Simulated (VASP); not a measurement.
# Ba2Tl5V3O12 (P1) in VASP: further runs

The runs below take Ba2Tl5V3O12 through band structure, density of states, with PBE.

Everything below comes from runs of VASP 6.6.1. Logs are shortened: lines on timing, memory, paths and dates and some standing lists are left out, and cuts for length are marked.

### 1 The structure

The typed cell holds 22 atoms: a = 6.061 Å, b = 6.112 Å, c = 14.126 Å, α = 95.24°, β = 99.31°, γ = 113.97°.

The cell was built by a generator and needn't be a form met in nature.

### 2 Band structure, PBE, collinear spin, ferromagnetic start

Contents of POSCAR:

```
Ba2Tl5V3O12
1.0
    6.0437000000      0.0954900000     -0.4538500000
   -2.5758800000      5.5423000000      0.0296100000
   -1.2131500000     -2.0613200000     13.9219600000
Ba V Tl O
2 3 5 12
Direct
    0.8825100000      0.0156100000      0.4732000000
    0.5788600000      0.7968800000      0.8892200000
    0.2693600000      0.1058000000      0.9846800000
    0.1162900000      0.5582000000      0.3391400000
    0.6080700000      0.3069600000      0.6655200000
    0.4836100000      0.2899100000      0.3837300000
    0.0831100000      0.0748500000      0.7486900000
    0.7727900000      0.8939800000      0.1771900000
    0.2979100000      0.6659900000      0.6010700000
    0.9720100000      0.4663600000      0.0474000000
    0.0245800000      0.0564700000      0.0435400000
    0.1636900000      0.8697500000      0.8875400000
    0.3358500000      0.3728900000      0.9381800000
    0.5330800000      0.1024200000      0.0489200000
    0.4267400000      0.6776200000      0.4006300000
    0.9519700000      0.6420200000      0.4121100000
    0.0069600000      0.2404100000      0.3256500000
    0.0837300000      0.6486500000      0.2303200000
    0.8589000000      0.3321400000      0.6165200000
    0.6367300000      0.5816300000      0.7239000000
    0.5634300000      0.0992000000      0.7442300000
    0.3498400000      0.2022600000      0.5686200000
```

Contents of INCAR.step1:

```
SYSTEM = Ba2Tl5V3O12
ALGO     = Normal         ! electronic algorithm
EDIFF    = 1E-6           ! SCF threshold, eV
ENCUT    = 520            ! plane-wave cutoff, eV
GGA      = PE             ! functional
ISIF     = 2              ! what is computed and relaxed
ISMEAR   = -1             ! smearing method
ISPIN    = 2              ! spin polarisation
KPAR     = 4            
LASPH    = .True.         ! aspherical terms in the spheres
LCHARG   = .True.         ! write CHGCAR
LMAXMIX  = 4              ! l up to which the mixer works
LORBIT   = 11             ! projections on sites
LREAL    = .False.        ! projectors in reciprocal space
LWAVE    = .False.        ! write WAVECAR
MAGMOM   = 0 0 2 2 2 0 0 0 0 0 0 0 0 0 0 0 0 0 0 0 0 0 ! initial moments
NELM     = 100            ! most SCF steps
PREC     = Accurate       ! precision mode
SIGMA    = 0.05           ! smearing width, eV
```

Contents of KPOINTS.step1:

```
k-points
0
Gamma
  5 5 2
  0 0 0
```

Contents of INCAR.step2:

```
SYSTEM = Ba2Tl5V3O12
ALGO     = Normal         ! electronic algorithm
EDIFF    = 1E-6           ! SCF threshold, eV
ENCUT    = 520            ! plane-wave cutoff, eV
GGA      = PE             ! functional
ICHARG   = 11             ! starting density
ISIF     = 2              ! what is computed and relaxed
ISMEAR   = 0              ! smearing method
ISPIN    = 2              ! spin polarisation
KPAR     = 4            
LASPH    = .True.         ! aspherical terms in the spheres
LCHARG   = .False.        ! write CHGCAR
LMAXMIX  = 4              ! l up to which the mixer works
LORBIT   = 11             ! projections on sites
LREAL    = .False.        ! projectors in reciprocal space
LWAVE    = .False.        ! write WAVECAR
MAGMOM   = 0 0 2 2 2 0 0 0 0 0 0 0 0 0 0 0 0 0 0 0 0 0 ! initial moments
NELM     = 100            ! most SCF steps
PREC     = Accurate       ! precision mode
SIGMA    = 0.05           ! smearing width, eV
```

Contents of KPOINTS.step2:

```
path XGY,LGZ,NGM,RG
10
line-mode
reciprocal
 0.0000000000  0.0000000000 -0.5000000000  X
 0.0000000000  0.0000000000  0.0000000000  G

 0.0000000000  0.0000000000  0.0000000000  G
 0.0000000000  0.5000000000  0.0000000000  Y

 0.0000000000  0.5000000000 -0.5000000000  L
 0.0000000000  0.0000000000  0.0000000000  G

 0.0000000000  0.0000000000  0.0000000000  G
 0.5000000000 -0.5000000000  0.0000000000  Z

 0.5000000000 -0.5000000000 -0.5000000000  N
 0.0000000000  0.0000000000  0.0000000000  G

 0.0000000000  0.0000000000  0.0000000000  G
 0.5000000000  0.0000000000  0.0000000000  M

 0.5000000000  0.0000000000 -0.5000000000  R
 0.0000000000  0.0000000000  0.0000000000  G
```

Potentials or basis: VASP PAW PBE potentials, release 64 (Ba_sv, V_sv, Tl_d, O).

Run with:

```bash
$ cat potpaw_PBE.64/Ba_sv/POTCAR potpaw_PBE.64/V_sv/POTCAR potpaw_PBE.64/Tl_d/POTCAR potpaw_PBE.64/O/POTCAR > POTCAR
$ cp INCAR.step1 INCAR
$ cp KPOINTS.step1 KPOINTS
$ mpirun -np 4 vasp_std > vasp.out
$ cp INCAR.step2 INCAR
$ cp KPOINTS.step2 KPOINTS
$ mpirun -np 4 vasp_std > vasp.out
```

OUTCAR:

```text
SYSTEM = Ba2Tl5V3O12
   EDIFF = 1E-6
   ENCUT = 520
   GGA = PE
   ICHARG = 11
   ISIF = 2
   ISMEAR = 0
   ISPIN = 2
   LASPH = .True.
   LORBIT = 11
   LREAL = .False.
   NELM = 100
   PREC = Accurate

 ion  position               nearest neighbor table
   1  0.883  0.016  0.473-  16 2.58  17 2.64  22 2.65  15 2.65  19 2.73   6 3.60   9 3.81   6 3.82
                             7 3.82   6 4.05   8 4.08   9 4.12   9 4.22
   2  0.579  0.797  0.889-  13 2.63  20 2.72  12 2.72  21 2.90  14 2.92  11 2.92   3 3.48   3 3.77
                             7 3.81   8 3.97  10 4.01   9 4.02  10 4.22   7 4.26   7 4.32
   3  0.269  0.106  0.985-  14 1.71  12 1.73  13 1.73  11 1.75   7 3.30   2 3.48  10 3.50   2 3.77

   4  0.116  0.558  0.339-  18 1.69  16 1.72  15 1.75  17 1.76   6 3.28
   5  0.608  0.307  0.666-  19 1.73  20 1.73  21 1.73  22 1.75   7 3.37   9 3.51
   6  0.484  0.290  0.384-  15 2.53  16 2.71  17 2.75  22 2.89   4 3.28   1 3.60   1 3.82   1 4.05

   7  0.083  0.075  0.749-  12 2.51  21 2.87  13 2.89  19 3.04   3 3.30   5 3.37   2 3.81   1 3.82
                             9 3.85   2 4.26   2 4.32
   8  0.773  0.894  0.177-  17 2.58  11 2.63  14 2.84  18 2.90  10 3.75  10 3.94   2 3.97   1 4.08
[... 5 lines left out ...]
  11  0.025  0.056  0.044-   3 1.75   8 2.63  10 2.65   2 2.92
  12  0.164  0.870  0.888-   3 1.73   7 2.51   2 2.72
  13  0.336  0.373  0.938-   3 1.73   2 2.63   7 2.89
  14  0.533  0.102  0.049-   3 1.71  10 2.69   8 2.84   2 2.92
  15  0.427  0.678  0.401-   4 1.75   6 2.53   1 2.65
  16  0.952  0.642  0.412-   4 1.72   1 2.58   6 2.71
  17  0.007  0.240  0.326-   4 1.76   8 2.58   1 2.64   6 2.75
  18  0.084  0.649  0.230-   4 1.69  10 2.58   8 2.90
  19  0.859  0.332  0.617-   5 1.73   9 2.67   1 2.73   7 3.04
  20  0.637  0.582  0.724-   5 1.73   9 2.71   2 2.72
  21  0.563  0.099  0.744-   5 1.73   9 2.86   7 2.87   2 2.90
  22  0.350  0.202  0.569-   5 1.75   1 2.65   6 2.89   9 2.98

  LATTYP: Found a triclinic cell.
 ALAT       =     6.1117202011
 B/A-ratio  =     1.0852146448
 C/A-ratio  =     2.3630989780
 COS(alpha) =     0.0004715456
 COS(beta)  =     0.2598796016
 COS(gamma) =     0.5501526351

  Lattice vectors:

 A1 = (  -2.5758800000,   5.5423000000,   0.0296100000)
 A2 = (   3.4678200000,   5.6377900000,  -0.4242400000)
 A3 = (  -4.8305500000,   1.9658300000, -13.4681100000)

Analysis of symmetry for initial positions (statically):
=====================================================================
 Subroutine PRICEL returns:
 Original cell was already a primitive cell.

 Routine SETGRP: Setting up the symmetry group for a
 triclinic supercell.

 Subroutine GETGRP returns: Found  1 space group operations
 (whereof  1 operations were pure point group operations)
 out of a pool of  2 trial point group operations.

The static configuration has the point symmetry C_1 .

Analysis of symmetry for dynamics (positions and initial velocities):
=====================================================================
 Subroutine PRICEL returns:
 Original cell was already a primitive cell.

 Routine SETGRP: Setting up the symmetry group for a
 triclinic supercell.

 Subroutine GETGRP returns: Found  1 space group operations
 (whereof  1 operations were pure point group operations)
 out of a pool of  2 trial point group operations.

The dynamic configuration has the point symmetry C_1 .

Analysis of structural, dynamic, and magnetic symmetry:
=====================================================================
 Subroutine PRICEL returns:
 Original cell was already a primitive cell.

 Routine SETGRP: Setting up the symmetry group for a
 triclinic supercell.

 Subroutine GETGRP returns: Found  1 space group operations
 (whereof  1 operations were pure point group operations)
 out of a pool of  2 trial point group operations.

The overall configuration has the point symmetry C_1 .

 Subroutine INISYM returns: Found  1 space group operations
 (whereof  1 operations are pure point group operations),
 and found     1 'primitive' translations

[... 37 lines left out ...]
  Thomas-Fermi vector in A             =   2.362717
   LORBIT       =     11    0 simple, 1 ext, 2 COOP (PROOUT), +10 PAW based schemes
   GGA     = PE    functional components
   LHFCALC =     F    Hartree Fock is set to
   AEXX    =    0.0000 exact exchange contribution
   IVDW    =     0    specifies the selected vdW correction
   LEPSILON=     F    determine dielectric tensor
   LRPA    =     F    only Hartree local field effects (RPA)
 spin polarized calculation
 Gauss-broadening in eV      SIGMA  =   0.05
  energy-cutoff  :      520.00
  volume of cell :      464.66
 maximum number of plane-waves:     12546
 NGX is ok and might be reduce to    48

 number of electron     195.9999998 magnetization       0.0003074

 Free energy of the ion-electron system (eV)
  ---------------------------------------------------
  ext. energy  EPLUGINS =         0.00000000
  ---------------------------------------------------
  free energy    TOTEN  =      -146.69684579 eV

  energy without entropy =     -146.69684579  energy(sigma->0) =     -146.69684579

 E-fermi :   1.5759     XC(G=0):  -8.7743

 val. band max:        1.2606405488   @ k =   0.5000  -0.5000   0.0000
 cond. band min:       4.1916316416   @ k =   0.5000  -0.5000   0.0000
 fundamental gap:      2.9309910928
 Fermi energy:         1.5759439919

 spin component 1

 k-point     1 :       0.0000    0.0000   -0.5000
  band No.  band energies     occupation
      1     -62.4296      1.00000
      2     -62.3081      1.00000
      3     -62.2803      1.00000
      4     -36.4002      1.00000
      5     -36.3928      1.00000
      6     -36.3579      1.00000
[... 2701 lines left out ...]
    109       5.6658      0.00000
    110       5.7878      0.00000

 [... further k-points ...]

 spin component 2

 k-point     1 :       0.0000    0.0000   -0.5000
  band No.  band energies     occupation
      1     -62.4296      1.00000
      2     -62.3081      1.00000
      3     -62.2803      1.00000
      4     -36.4002      1.00000
      5     -36.3928      1.00000
      6     -36.3579      1.00000
[... 2701 lines left out ...]
    109       5.6659      0.00000
    110       5.7878      0.00000

 [... further k-points ...]

 [bands above 110 left out]

------------------------ aborting loop because EDIFF is reached ----------------------------------------

  FORCE on cell =-STRESS in cart. coord.  units (eV):
  Direction    XX          YY          ZZ          XY          YZ          ZX
  --------------------------------------------------------------------------------------
  -------------------------------------------------------------------------------------
  Total       -3.5230886     -6.1462389     -2.4173047      0.0251797     -0.0881478      0.4235541
  in kB      -12.1478745    -21.1926941     -8.3350483      0.0868214     -0.3039402      1.4604464
  external PRESSURE =     -13.8918723 kB  Pullay stress =       0.0000000 kB

 VOLUME and BASIS-vectors are now :
 -----------------------------------------------------------------------------
  energy-cutoff  :      520.00
  volume of cell :      464.66
      direct lattice vectors                 reciprocal lattice vectors
     6.043700000  0.095490000 -0.453850000     0.166188117  0.077100451  0.025897202
    -2.575880000  5.542300000  0.029610000    -0.000847672  0.179894629  0.026561780
    -1.213150000 -2.061320000 13.921960000     0.005419465  0.002130832  0.072616711

 POSITION                                       TOTAL-FORCE (eV/Angst)
 -----------------------------------------------------------------------------------
      4.71935     -0.80463      6.18781        -0.126799      0.008140      0.131725
      0.36703      2.63886     12.14057         0.020176     -0.066126      0.063399
      0.16084     -1.41764     13.58956         0.161530     -0.066232     -0.214819
     -1.14646      2.40574      4.68524        -0.107232      0.109593      0.214172
      2.07692      0.38748      8.99846        -0.009244     -0.051955      0.052201
      1.71050      0.86196      5.13137        -0.039213     -0.168114     -0.057666
     -0.59879     -1.12051     10.38773        -0.013910      0.062916     -0.016098
      2.15277      4.66325      2.14257         0.011577     -0.005284     -0.005116
     -0.64422      2.48057      8.25259         0.093691      0.090357     -0.121718
      4.61575      2.57982      0.23256         0.041028      0.143987     -0.115775
     -0.04973      0.22557      0.59668        -0.342420     -0.182206      0.178508
     -2.32780      3.00654     12.30776        -0.082950      0.172400     -0.040621
     -0.06890      0.16485     12.91992        -0.040160      0.090346      0.110529
      2.89861      0.51771      0.44216         0.206650     -0.114540      0.165871
      0.34760      2.97050      5.40394         0.291461      0.010999     -0.147296
      3.59970      2.79968      5
```

Wall time 86 min (4 MPI ranks of AMD EPYC 7R13 (Zen 3), shared host); peak memory 4.3 GiB.

What came out:

```yaml
Band_gap_on_the_k_mesh: 3.02 eV, indirect (least direct gap 3.03 eV)
Band_gap_along_the_path: 2.93 eV, direct
Net_moment: 0.00 μB per cell
```

Levels at the corners of the path, in eV from the valence-band top:
Spin up:
```csv
point,band 94,band 95,band 96,band 97,band 98,band 99,band 100,band 101,band 102,band 103
X,-0.56,-0.55,-0.37,-0.22,-0.15,3.09,3.23,3.37,3.50,3.58
Γ,-0.57,-0.53,-0.38,-0.24,-0.13,3.08,3.26,3.37,3.53,3.59
Γ,-0.57,-0.53,-0.38,-0.24,-0.13,3.08,3.26,3.37,3.53,3.59
Y,-0.54,-0.49,-0.41,-0.15,-0.10,3.16,3.37,3.41,3.44,3.58
L,-0.54,-0.52,-0.41,-0.16,-0.09,3.22,3.35,3.43,3.49,3.55
Γ,-0.57,-0.53,-0.38,-0.24,-0.13,3.08,3.26,3.37,3.53,3.59
Γ,-0.57,-0.53,-0.38,-0.24,-0.13,3.08,3.26,3.37,3.53,3.59
Z,-0.55,-0.46,-0.38,-0.13,0.00,2.93,3.30,3.38,3.51,3.55
N,-0.55,-0.48,-0.37,-0.13,-0.02,3.04,3.32,3.34,3.47,3.59
Γ,-0.57,-0.53,-0.38,-0.24,-0.13,3.08,3.26,3.37,3.53,3.59
Γ,-0.57,-0.53,-0.38,-0.24,-0.13,3.08,3.26,3.37,3.53,3.59
M,-0.53,-0.43,-0.39,-0.23,-0.04,3.22,3.35,3.40,3.45,3.51
R,-0.51,-0.44,-0.40,-0.25,-0.02,3.09,3.38,3.40,3.47,3.53
Γ,-0.57,-0.53,-0.38,-0.24,-0.13,3.08,3.26,3.37,3.53,3.59
```
Spin down:
```csv
point,band 96,band 97,band 98,band 99,band 100,band 101
X,-0.37,-0.22,-0.15,3.09,3.23,3.37
Γ,-0.38,-0.24,-0.13,3.08,3.26,3.37
Γ,-0.38,-0.24,-0.13,3.08,3.26,3.37
Y,-0.41,-0.15,-0.10,3.16,3.37,3.41
L,-0.41,-0.16,-0.09,3.22,3.35,3.43
Γ,-0.38,-0.24,-0.13,3.08,3.26,3.37
Γ,-0.38,-0.24,-0.13,3.08,3.26,3.37
Z,-0.38,-0.13,0.00,2.93,3.30,3.38
N,-0.37,-0.13,-0.02,3.04,3.32,3.34
Γ,-0.38,-0.24,-0.13,3.08,3.26,3.37
Γ,-0.38,-0.24,-0.13,3.08,3.26,3.37
M,-0.39,-0.23,-0.04,3.22,3.35,3.40
R,-0.40,-0.25,-0.02,3.09,3.38,3.40
Γ,-0.38,-0.24,-0.13,3.08,3.26,3.37
```

Caveat: the log is that of the step along the path at fixed density, whose energy, stress, charges and moments have no meaning; spin-orbit coupling is left out, which as a rule narrows the gap of such compounds by several tenths of an eV; the mesh misses the band edges, which the band path finds closer together. Expect the measured gap to be larger: semilocal functionals such as PBE lack the derivative discontinuity.

(Part 1 of 2 ends here.)
